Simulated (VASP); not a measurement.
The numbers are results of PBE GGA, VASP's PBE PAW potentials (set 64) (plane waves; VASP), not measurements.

Input for VASP

### INCAR
```
SYSTEM = C36Si35
PREC = Normal
ENCUT = 400
EDIFF = 1E-6
NELM = 100
ALGO = Fast
LREAL = Auto
LASPH = .TRUE.
ISMEAR = 0
SIGMA = 0.05
GGA = PE
LWAVE = .TRUE.
LCHARG = .FALSE.
NELMIN = 4
ISYM = 0
NELECT = 286.0
ISPIN = 2
NUPDOWN = 2
MAGMOM = 71*0.0282
LORBIT = 11
LHYPERFINE = .TRUE.
```

**KPOINTS**
```
Automatic mesh
0
Gamma
1 1 1
0 0 0
```

File POSCAR:
```
C36Si35
1
    4.6409808259    -8.0384148410     0.0000000000
    4.6409808259     8.0384148410     0.0000000000
    0.0000000000     0.0000000000    10.1276834097
Si C
35 36
Direct
  0.9989345385   0.0002539784   0.0003126445
  0.0023080260   0.0026978834   0.4995673913
  0.2215721205   0.1099230838   0.7507742646
  0.1174148503   0.2254248308   0.2506794530
  0.9990640419   0.3321306087   0.0002918146
  0.0025396964   0.3330296283   0.4995129182
  0.2217626711   0.4450281874   0.7507011105
  0.1114695512   0.5552772910   0.2511781736
  0.0000080076   0.6667080821   0.9997446031
  0.0000314359   0.6666864830   0.5002354062
  0.2228313674   0.7781250423   0.7489620770
  0.1114188549   0.8896936682   0.2512146071
  0.3345689298   0.0003471337   0.0003109183
  0.3336820750   0.0028694010   0.4995491109
  0.5552669942   0.1115326569   0.7510187638
  0.4412049779   0.2255329660   0.2507056902
  0.3332469544   0.3333017217   0.0035939248
  0.5566489496   0.4450477118   0.7507418288
  0.4411543733   0.5491973510   0.2506548493
  0.3346383402   0.6677026815   0.0002901619
  0.3337071742   0.6643461354   0.4995166031
  0.5553168528   0.7772779743   0.7510055967
  0.4439651815   0.8887985616   0.2513506231
  0.6666656774   0.0001027268   0.0006987822
  0.6666588890   0.0001601815   0.5008066241
  0.8895214445   0.1114397585   0.7510119759
  0.7779704782   0.2228028387   0.2513530684
  0.6663980708   0.3322043714   0.0003172590
  0.6639180594   0.3331323378   0.4995304624
  0.8886850439   0.4439132425   0.7489593114
  0.7769925529   0.5553393993   0.2511902564
  0.6663551045   0.6677461396   0.0003062314
  0.6638173238   0.6642949424   0.4995478097
  0.8885893499   0.7780523756   0.7489938644
  0.7778511998   0.8887806750   0.2513735469
  0.9984488983   0.9990259448   0.8140166534
  0.9999322181   0.0004508637   0.3120334501
  0.2089330874   0.0847494197   0.5706850573
  0.1076593412   0.2204787005   0.0595255040
  0.9986160857   0.3328284115   0.8139684755
  0.0000689994   0.3330213739   0.3120228193
  0.2092778168   0.4575913076   0.5706094585
  0.1111846951   0.5555708797   0.0613126075
  0.0000603361   0.6667192536   0.8116936649
  0.9999609208   0.6667768728   0.3122354041
  0.2233780137   0.7784284499   0.5601083661
  0.1111173436   0.8890192826   0.0613423290
  0.3339011676   0.9991052499   0.8139972246
  0.3336387832   0.0005698703   0.3120445043
  0.5556177404   0.1112246853   0.5616694675
  0.4461015562   0.2206046139   0.0595557974
  0.3332849336   0.3332775349   0.8132631042
  0.3332407411   0.3333672212   0.2922527892
  0.5816810150   0.4576297103   0.5706580849
  0.4460861709   0.5589018064   0.0594981822
  0.3339323123   0.6682039282   0.8139517313
  0.3337317376   0.6667344880   0.3119966595
  0.5556461214   0.7780487939   0.5616804286
  0.4451484523   0.8893427733   0.0625240377
  0.6667168684   0.0001196371   0.8128413006
  0.6666454384   0.0001634142   0.3133973388
  0.8887778906   0.1111252183   0.5616841137
  0.7774632882   0.2216265428   0.0624978937
  0.6676657375   0.3329141429   0.8139941318
  0.6661520823   0.3331171300   0.3120640954
  0.8884084922   0.4433418572   0.5600977760
  0.7777282187   0.5556961791   0.0613328330
  0.6675841747   0.6681864216   0.8139873494
  0.6661527151   0.6667297893   0.3120254983
  0.8882643551   0.7782902540   0.5601330448
  0.7773780925   0.8893329258   0.0625600966
```

POTCAR, in this order: Si C (PBE.64 set). Program: vasp_gam. Read from the step before: WAVECAR.

What VASP printed:

**OUTCAR**
```
 ion  position               nearest neighbor table
   1  0.999  0.000  0.000-  39 1.87  36 1.89  71 1.89  47 1.90   5 3.08  24 3.08  26 3.09  32 3.09
                             3 3.10  17 3.10   9 3.10  35 3.10  34 3.11  12 3.11  13 3.11   4 3.12
   2  0.002  0.003  0.500-  38 1.82  62 1.89  37 1.90  70 1.91   6 3.07  14 3.08  12 3.08   4 3.09
                            35 3.09   3 3.10  25 3.10  34 3.11  26 3.11  10 3.11  33 3.14
   3  0.222  0.110  0.751-  38 1.84  52 1.90  36 1.90  48 1.90  34 3.09  11 3.09  26 3.09  15 3.09
                            14 3.09   2 3.10  13 3.10   1 3.10   7 3.11  18 3.11  17 3.13
   4  0.117  0.225  0.251-  53 1.79  41 1.91  37 1.91  39 1.94  16 3.00  19 3.01  17 3.05  12 3.09
                             8 3.09   6 3.09   2 3.09   5 3.12   1 3.12  35 3.14  27 3.14
   5  0.999  0.332  0.000-  39 1.87  40 1.89  63 1.89  43 1.90   1 3.08  24 3.08  26 3.09  28 3.09
                            17 3.10   7 3.10   9 3.10  27 3.10  30 3.11   8 3.11  20 3.11   4 3.12
   6  0.003  0.333  0.500-  42 1.82  62 1.89  41 1.90  66 1.91   2 3.07  21 3.07   8 3.09   4 3.09
                            27 3.09   7 3.09  25 3.10  30 3.11  26 3.11  10 3.11  29 3.14
   7  0.222  0.445  0.751-  42 1.83  52 1.90  40 1.90  56 1.90  30 3.09  11 3.09  22 3.09  26 3.09
                             6 3.09  21 3.10  20 3.10   5 3.10  18 3.11   3 3.11  17 3.13
   8  0.111  0.555  0.251-  57 1.89  41 1.89  45 1.90  43 1.92  21 3.09   6 3.09  19 3.09   4 3.09
                            27 3.09  23 3.09  10 3.09  12 3.10  31 3.10   5 3.11  20 3.11   9 3.11
   9  0.000  0.667  1.000-  67 1.89  43 1.89  47 1.89  44 1.90  28 3.10   1 3.10  13 3.10   5 3.10
                            20 3.10  32 3.10  34 3.11  30 3.11  11 3.11   8 3.11  31 3.11  12 3.11
  10  0.000  0.667  0.500-  66 1.89  46 1.89  70 1.90  45 1.90  30 3.09  11 3.09  34 3.09   8 3.09
                            12 3.09  31 3.09  29 3.11  21 3.11   2 3.11   6 3.11  14 3.11  33 3.11
  11  0.223  0.778  0.749-  48 1.89  56 1.89  44 1.90  46 1.91   3 3.09   7 3.09  22 3.09  15 3.09
                            10 3.09  30 3.10  34 3.10  21 3.11  14 3.11   9 3.11  20 3.11  13 3.11
  12  0.111  0.890  0.251-  49 1.89  37 1.89  45 1.90  47 1.92   2 3.08  14 3.09   4 3.09  16 3.09
                            23 3.09  35 3.09  10 3.09  31 3.10   8 3.10   1 3.11  13 3.11   9 3.11
...
```

OSZICAR:
```
       N       E                     dE             d eps       ncg     rms          rms(c)
DAV:   1    -0.504482479196E+03   -0.50448E+03   -0.28237E-05   944   0.161E-02    0.493E-03
RMM:   2    -0.504482478204E+03    0.99280E-06   -0.82353E-06   766   0.657E-03    0.283E-03
RMM:   3    -0.504482477914E+03    0.28916E-06   -0.44249E-06   653   0.326E-03    0.144E-03
RMM:   4    -0.504482477965E+03   -0.50899E-07   -0.69672E-07   490   0.160E-03
   1 F= -.50448248E+03 E0= -.50448248E+03  d E =-.515697E-11  mag=     2.0000
```

### OUTCAR
```
------------------------ aborting loop because EDIFF is reached ----------------------------------------
  FORCE on cell =-STRESS in cart. coord.  units (eV):
  Direction    XX          YY          ZZ          XY          YZ          ZX
  --------------------------------------------------------------------------------------
  Total       28.0760048     28.1303361     15.5236358      0.0210136     -0.0132488     -0.0131419
  in kB       59.5285890     59.6437859     32.9142320      0.0445545     -0.0280910     -0.0278642
  external PRESSURE =      50.6955356 kB  Pullay stress =       0.0000000 kB
  volume of cell :      755.65
      direct lattice vectors                 reciprocal lattice vectors
     4.640980826 -8.038414841  0.000000000     0.107735847 -0.062201318  0.000000000
     4.640980826  8.038414841  0.000000000     0.107735847  0.062201318  0.000000000
     0.000000000  0.000000000 10.127683410     0.000000000  0.000000000  0.098739263
 POSITION                                       TOTAL-FORCE (eV/Angst)
 -----------------------------------------------------------------------------------
      4.63721     -8.02781      0.00317         0.011752      0.005395     -0.000271
      0.02323      0.00313      5.05946         0.000814      0.010985     -0.010217
      1.53846     -0.89748      7.60360         0.009241      0.002096     -0.012147
      1.59111      0.86823      2.53880         0.001793     -0.004656     -0.004345
      6.17805     -5.36109      0.00296        -0.001286     -0.009004     -0.003937
      1.55737      2.65662      5.05891        -0.004842      0.000077      0.001834
      3.09456      1.79470      7.60286        -0.000565      0.000994     -0.005712
      3.09436      3.56751      2.54385         0.000023      0.002596      0.007184
      3.09422      5.35921     10.12510         0.004644      0.001493     -0.008611
      3.09423      5.35885      5.06623        -0.000624      0.008328     -0.002423
      4.64542      4.46368      7.58525        -0.001863     -0.003329     -0.004891
      4.64614      6.25610      2.54422        -0.001247      0.002431      0.003130
      1.55434     -2.68661      0.00315         0.007174      0.004781     -0.001505
      1.56193     -2.65921      5.05928         0.001878      0.001411     -0.004571
      3.09460     -3.56692      7.60608         0.000912     -0.002665      0.002421
      3.09432     -1.73366      2.53907        -0.003102     -0.002382     -0.006138
      3.09344      0.00044      0.03640         0.004559     -0.001494      0.009259
      4.64885     -0.89710      7.60328        -0.005582      0.000348     -0.005924
      4.59620      0.86849      2.53855         0.003997     -0.005483     -0.000844
      4.65185      2.67731      0.00294        -0.000613     -0.003150     -0.004856
      4.63195      2.65781      5.05895         0.005079     -0.006388      0.001289
      6.18455      1.78422      7.60595        -0.003241      0.004516      0.000903
      6.18533      3.57576      2.54560         0.006203     -0.001824      0.006848
      3.09446     -5.35811      0.00708         0.000092      0.000142      0.008094
      3.09469     -5.35759      5.07201        -0.001319     -0.007822      0.005427
      4.64544     -6.25454      7.60601         0.004533      0.004156      0.002080
      4.64457     -4.46267      2.54562         0.000261     -0.002071      0.007697
      4.63449     -2.68639      0.00321        -0.009077      0.004726     -0.003836
      4.62729     -2.65899      5.05909        -0.003342      0.000736      0.005193
      6.18456     -3.57526      7.58522         0.001027      0.003394     -0.004327
      6.18333     -1.78174      2.54398         0.002910     -0.004990      0.008226
      6.19154      0.01118      0.00310        -0.009920      0.001959     -0.002827
      6.16374      0.00384      5.05926         0.002703      0.003989     -0.004658
      7.73485     -0.88854      7.58557        -0.001446     -0.000845     -0.010165
      7.73481      0.89170      2.54583         0.005620     -0.004885      0.005291
      9.27024      0.00464      8.24410         0.006758      0.003705     -0.000676
      4.64276     -8.03425      3.16018         0.008226     -0.000548      0.007700
      1.36297     -0.99824      5.77972         0.021376      0.005492      0.007132
      1.52288      0.90689      0.60286        -0.003013      0.009089     -0.003111
      6.17921     -5.35188      8.24362        -0.002915     -0.002430      0.000322
      1.54587      2.67641      3.16007         0.003548      0.002532      0.000896
      3.09493      1.99605      5.77895        -0.001672     -0.005103     -0.002229
      3.09440      3.57216      0.62095        -0.001019     -0.007675      0.005066
      3.09451      5.35888      8.22058        -0.004498      0.001381     -0.006137
      7.73530     -2.67827      3.16222        -0.004075     -0.010507     -0.009135
      4.64936      4.46173      5.67260        -0.000983     -0.004376     -0.005640
      4.64161      6.25310      0.62126         0.009507      0.001829      0.002177
      6.18646      5.34719      8.24391         0.006565      0.005920      0.000814
      1.55106     -2.67735      3.16029         0.003944     -0.004701      0.003869
      3.09480     -3.57222      5.68841        -0.002915      0.000941      0.005035
      3.09417     -1.81264      0.60316         0.004631     -0.016351     -0.007283
      3.09350     -0.00006      8.23647         0.005283     -0.001193      0.009934
      3.09371      0.00102      2.95984         0.003109      0.007281     -0.018097
      4.82342     -0.99718      5.77944        -0.011357     -0.002655     -0.000235
      4.66413      0.90686      0.60258         0.014155      0.010477     -0.001212
      4.65090      2.68701      8.24345         0.000843     -0.007722      0.004489
      4.64314      2.67681      3.15980        -0.009584     -0.001090      0.005868
      6.18965      1.78776      5.68852        -0.003104      0.000832     -0.000429
      6.19335      3.57062      0.63322        -0.014262      0.001169      0.007820
      3.09478     -5.35839      8.23220        -0.005684      0.001148     -0.003563
      3.09465     -5.35746      3.17399        -0.005342      0.005817      0.008839
      4.64053     -6.25109      5.68856        -0.001494     -0.003218      0.001211
      4.63676     -4.46805      0.63296         0.009890      0.013712      0.013675
      4.64367     -2.69087      8.24387        -0.010999      0.002474      0.000012
      4.63759     -2.67707      3.16049        -0.000379     -0.007517     -0.005136
      6.18063     -3.57763      5.67249        -0.002324      0.005320     -0.005768
      6.18840     -1.78479      0.62116        -0.016130     -0.000665      0.003528
      6.19929      0.00484      8.24381        -0.003622      0.005415      0.002983
      6.18588      0.00464      3.16010        -0.011732     -0.001808      0.005517
      7.73445     -0.88402      5.67285        -0.000798      0.001421     -0.005016
      7.73517      0.89994      0.63359        -0.007082     -0.011962      0.004107
 -----------------------------------------------------------------------------------
    total drift:                                0.006660     -0.000261      0.066329
  FREE ENERGIE OF THE ION-ELECTRON SYSTEM (eV)
  ---------------------------------------------------
  free  energy   TOTEN  =      -504.4824779653 eV

  energy  without entropy=     -504.4824779653  energy(sigma->0) =     -504.48247797

 total charge

# of ion       s       p       d       tot
------------------------------------------
    1        0.697   0.984   0.000   1.682
    2        0.702   0.988   0.000   1.690
    3        0.700   0.984   0.000   1.683
    4        0.696   0.980   0.000   1.677
    5        0.697   0.984   0.000   1.681
    6        0.702   0.988   0.000   1.690
    7        0.700   0.984   0.000   1.683
    8        0.699   0.972   0.000   1.671
    9        0.697   0.973   0.000   1.670
   10        0.699   0.970   0.000   1.669
   11        0.702   0.969   0.000   1.671
   12        0.699   0.972   0.000   1.671
   13        0.697   0.984   0.000   1.681
...
```
(Selected blocks of OUTCAR.)

At this cut-off the stress carries a Pulay error, which pulls relaxed volumes low. The cell is charged, with a uniform compensating background. Its total energy and pressure therefore hold terms from the background and the zero of the potential, and the pressure printed isn't a physical pressure of the defect.  The supercell is sampled at Γ alone, which is coarse: total energies, pressure and levels can be off, energies of defects by several tenths of an eV.

The cell is a supercell with a defect, built from SiC (4h): vac_Si, charge -2.
